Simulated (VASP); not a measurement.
Consider the following.

```xyz
2
Lattice="3.9541 0.0000 0.0000 -1.9771 3.4244 0.0000 0.0000 0.0000 3.9358" Properties=species:S:1:pos:R:3 pbc="T T T"
Lu     0.0000     0.0000     1.9679
Te     1.9771     1.1415     0.0000
```

The numbers are results of PBEsol GGA, VASP's PBE PAW potentials (set 64) (plane waves; VASP), not measurements. Numerical set-up: 400 eV cut-off, 12×12×10 Γ-centred mesh, tetrahedra with Blöchl corrections, potentials Lu_3 Te. The Lu_3 potential keeps the filled 4f shell in the core, so the density of states lacks the Lu 4f peak that a real sample would show below the Fermi level.

Unless said otherwise, spin-orbit coupling is left out, though it shifts the bands of the heavy elements here.

Q: Tabulate the total density of states (states/eV per cell) against energy (eV; zero at the valence-band maximum or, without a gap, the Fermi level).

A: 
```tsv
E (eV)	DOS (states/eV)
-9.98	0.00
-9.78	0.00
-9.57	0.00
-9.27	0.00
-9.06	0.00
-8.86	0.00
-8.65	0.00
-8.35	0.00
-8.15	0.00
-7.94	0.00
-7.74	0.00
-7.43	0.00
-7.23	0.00
-7.03	0.00
-6.82	0.00
-6.52	0.04
-6.31	0.11
-6.11	0.15
-5.91	0.42
-5.60	0.96
-5.40	1.30
-5.19	1.63
-4.99	2.07
-4.79	1.39
-4.48	1.17
-4.28	1.36
-4.07	1.23
-3.87	1.20
-3.56	1.42
-3.36	1.54
-3.16	1.62
-2.96	2.04
-2.65	2.35
-2.45	1.68
-2.24	1.47
-2.04	1.32
-1.73	0.24
-1.53	0.02
-1.33	0.00
-1.12	0.01
-0.92	0.04
-0.61	0.22
-0.41	1.19
-0.21	2.17
0.00	2.19
0.30	1.42
0.51	0.71
0.71	0.41
0.91	0.26
1.22	0.07
1.42	0.23
1.63	0.54
1.83	1.81
2.13	2.55
2.34	2.41
2.54	3.32
2.75	3.07
3.05	1.81
3.25	2.30
3.46	2.45
```
Within 2 eV below the Fermi level the largest weight inside VASP's projection spheres is Lu d, then Te p.

The structure comes from a computed database's LuTe entry (P-6m2); how it stands against other phases isn't given here. It was relaxed first. The electron count is odd and the run is not spin-polarised, which forces a metal.
